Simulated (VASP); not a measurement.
Given:

```
CrO2
1.0
    4.32958     0.00000     0.00000
    0.00000     4.32958     0.00000
    0.00000     0.00000     2.84637
Cr O
2 4
Direct
  0.00000   0.00000   0.00000
  0.50000   0.50000   0.50000
  0.30255   0.30255   0.00000
  0.80255   0.19745   0.50000
  0.19745   0.80255   0.50000
  0.69745   0.69745   0.00000
```
Starting moments (μB, in the order of the record's atoms Cr Cr O O O O): 2.0 2.0 0.0 0.0 0.0 0.0.

The numbers are results of LDA (Ceperley-Alder, Perdew-Zunger), VASP's LDA PAW potentials (set 64) (plane waves; VASP), not measurements. Run with 620 eV cut-off, 7×7×11 Γ-centred mesh, first-order Methfessel-Paxton smearing of 0.10 eV, potentials Cr_pv O.

The moments were started parallel, and other spin orders were not tried in this run.

### Question
The ions, cell shape and volume at an external pressure of 10.0 GPa are relaxed. What does this cell relax into?

### Answer

```
CrO2
1.0
    4.30249     0.00000     0.00000
    0.00000     4.30249     0.00000
    0.00000     0.00000     2.83504
Cr O
2 4
Direct
  0.00000   0.00000   0.00000
  0.50000   0.50000   0.50000
  0.30218   0.30218   0.00000
  0.80218   0.19782   0.50000
  0.19782   0.80218   0.50000
  0.69782   0.69782   0.00000
```
Space group P4_2/mnm (136), at a tolerance of 0.03 Å. The cell ends with 4.00 μB, on the sites 1.97 1.97 -0.02 -0.02 -0.02 -0.02 μB.

### Question
How do energy and volume change from the first to the last step?

### Answer
The energy (σ→0) changes by +6.8 meV/atom and the volume by -1.6 %, in 5 ionic steps.

The compound is CrO2 in the rutile structure. This run relaxes it under an external pressure of 10 GPa. The starting cell is already compressed, at about 4.8 GPa at this level, so the changes in energy and volume are not those from zero pressure. Symmetry was kept, so distortions that lower it aren't found.
